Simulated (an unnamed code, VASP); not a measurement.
**Two plane-wave programs on LiBeTe**

File INCAR:

```
  ALGO = Normal
  EDIFF = 1E-6
  ENCUT = 520
  GGA = PE
  ISIF = 2
  ISMEAR = -1
  LASPH = True
  LCHARG = False
  LREAL = False
  LWAVE = False
  NBANDS = 20
  NELM = 100
  PREC = Accurate
  SIGMA = 0.1
```

Contents of KPOINTS:

```
k-points
0
Gamma
  4 4 3
```

Contents of POSCAR:

```
LiBeTe
1.0
    4.1456340000      0.0000000000      0.0000000000
    0.0000000000      4.1456340000      0.0000000000
    0.0000000000      0.0000000000      6.8769530000
Te Li Be
2 2 2
Direct
    0.0000000000      0.5000000000      0.7783000000
    0.5000000000      0.0000000000      0.2217000000
    0.0000000000      0.5000000000      0.3530000000
    0.5000000000      0.0000000000      0.6470000000
    0.0000000000      0.0000000000      0.0000000000
    0.5000000000      0.5000000000      0.0000000000
```

Input for the unnamed code:

```yaml
crystal:
  lattice:
    - [4.145634, 0.0, 0.0]
    - [0.0, 4.145634, 0.0]
    - [0.0, 0.0, 6.876953]
  atoms:
    - { symbol: Te, position: [0.0, 0.5, 0.7783] }
    - { symbol: Te, position: [0.5, 0.0, 0.2217] }
    - { symbol: Li, position: [0.0, 0.5, 0.353] }
    - { symbol: Li, position: [0.5, 0.0, 0.647] }
    - { symbol: Be, position: [0.0, 0.0, 0.0] }
    - { symbol: Be, position: [0.5, 0.5, 0.0] }
  symmetry: { tolerance: 0.0003 }
kpoints:
  mp_grid: { grid: [4, 4, 3], shift: [0, 0, 0] }
magnetization:
  spin_polarized: false
scf:
  occupations: { method: fermi_dirac }
hamiltonian:
  pseudopotentials: { kind: paw }
  xc: pbe
basis:
  ecutwfc: 420
output:
  forces: true
  stress: true
  eigenvalues: true
```

The cell was built by a generator and needn't be a form met in nature.

Alike in both runs: task single point; functional PBE; k mesh 4 × 4 × 3; no spin polarisation.

```csv
,VASP,unnamed code
version,VASP 6.6.1,unnamed code
potentials or method,"VASP PAW PBE potentials, release 64 (Te, Li_sv, Be)",PAW plane waves
plane-wave cutoff (eV),520,420
occupations,"fermi-dirac, width 0.1 eV",fermi-dirac
valence electrons in the cell,22,42
```

The unnamed code gave:

- gap on the k mesh at the Fermi level (eV): none
- rms of the force components (eV/Å): 0.056

Estimate VASP's values.

gap on the k mesh at the Fermi level (eV): none; rms of the force components (eV/Å): 0.051.

Atom by atom the forces differ by 0.005 eV/Å (rms over components). A gap of «none» marks a metal or a gap that the smearing closes. The two sets of potentials don't hold the same shells in valence.

Caveats: the k mesh is coarse (spacing up to 0.38 Å⁻¹), so the values aren't converged. Spin-orbit coupling is left out, which matters for the levels of Te.
